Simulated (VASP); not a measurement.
Data:

```xyz
3
Lattice="1.8432 -3.1924 0.0000 1.8432 3.1924 0.0000 0.0000 0.0000 6.3408" Properties=species:S:1:pos:R:3 pbc="T T T"
Zr     3.6863     0.0000     0.0000
S      1.8432     1.0642     1.4481
S      1.8432    -0.9142     4.8927
```

The numbers are results of PBE GGA, VASP's PBE PAW potentials (set 64) (plane waves; VASP 6.6.1), not measurements. Settings: 480 eV cut-off, 6×6×4 Γ-centred mesh, Gaussian smearing of 0.050 eV, potentials Zr_sv S.

Without a dispersion term in the relaxation, distances and binding between the weakly bound layers, chains or molecules are unreliable, and so is what depends on them.

Problem. Which forces act on the atoms, in eV/Å?

Solution. 
| atom | Fx | Fy | Fz |
|---|---|---|---|
| Zr1 | 0.000 | 0.107 | 0.146 |
| S2 | 0.000 | 0.408 | -0.008 |
| S3 | 0.000 | -0.515 | -0.138 |

Problem. Give the stress tensor in GPa (positive for a compressed cell).

Solution. 
```
 1.23   0.00   0.00
 0.00  -0.68   2.84
 0.00   2.84   0.67
```
The pressure is its mean diagonal, 0.41 GPa.

The compound is ZrS2 in the 1T layered structure. This cell was strained or had an atom moved on purpose.
